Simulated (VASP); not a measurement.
Method: PBE GGA, VASP's PBE PAW potentials (set 64) (plane waves; VASP).

VASP ran on this input.

**POSCAR**
```
Sc
1.0
  3.2190050000   0.0000000000   0.0000000000
 -1.6095020000   2.7877390000   0.0000000000
  0.0000000000   0.0000000000  10.3571670000
Sc
4
Cartesian
  0.0514799388   0.0072341827   0.0495176154
 -0.0525808274   0.0542967925   5.1675634743
 -0.0263343567   1.8022788390   2.5431091423
  1.6369382453   0.9239291858   7.7755499107
```

**KPOINTS**
```
Automatic mesh
0
Gamma
8 8 3
0 0 0
```

INCAR:
```
! general
SYSTEM   =  Sc
PREC     =  Accurate
ENCUT    =  300   ! plane-wave cut-off (eV)
LREAL    =  .FALSE.   ! projection in real space or not
LASPH    =  .TRUE.   ! aspherical one-centre terms

! electronic loop
EDIFF    =  1E-6   ! SCF stop (eV)
NELM     =  100
ALGO     =  Normal   ! blocked Davidson
LMAXMIX  =  4   ! l cut-off of mixed one-centre charges

! smearing
ISMEAR   =  -1
SIGMA    =  0.05

! functional
GGA      =  PE   ! PBE

! ions
ISIF     =  2   ! forces and stress, cell fixed

! output
LWAVE    =  .FALSE.
LCHARG   =  .FALSE.
```

POTCAR, in this order: Sc_sv (PBE.64 set). Program: vasp_std.

At this cut-off the stress carries a Pulay error, which pulls relaxed volumes low.

### Question
What does the run give for the energy per atom (σ→0), pressure, largest force, band gap (on the k-mesh)?

### Answer

- energy per atom (σ→0): -6.204 eV/atom
- band gap (on the k-mesh): none (metal, semimetal or under 0.01 eV)
- pressure: 2.92 GPa
- largest force: 0.347 eV/Å

### OSZICAR
```
...
DAV:  11    -0.248449023659E+02    0.52287E-02   -0.51601E-02  7044   0.197E+00    0.162E-01
DAV:  12    -0.248445768553E+02    0.32551E-03   -0.59158E-03  7640   0.821E-01    0.815E-02
DAV:  13    -0.248445399838E+02    0.36872E-04   -0.13608E-03  7112   0.386E-01    0.483E-02
DAV:  14    -0.248445166868E+02    0.23297E-04   -0.28917E-04  7832   0.157E-01    0.163E-02
DAV:  15    -0.248445152227E+02    0.14641E-05   -0.16487E-05  6584   0.430E-02    0.822E-03
DAV:  16    -0.248445141699E+02    0.10528E-05   -0.87316E-06  5838   0.408E-02    0.232E-03
DAV:  17    -0.248445137812E+02    0.38868E-06   -0.66449E-07  3468   0.156E-02
   1 F= -.24844514E+02 E0= -.24814205E+02  d E =-.606168E-01
```

The structure was generated: Sc was put into an ordered model structure, which need not be its known phase. The cell was not relaxed at this level, atoms are displaced from their ideal sites.
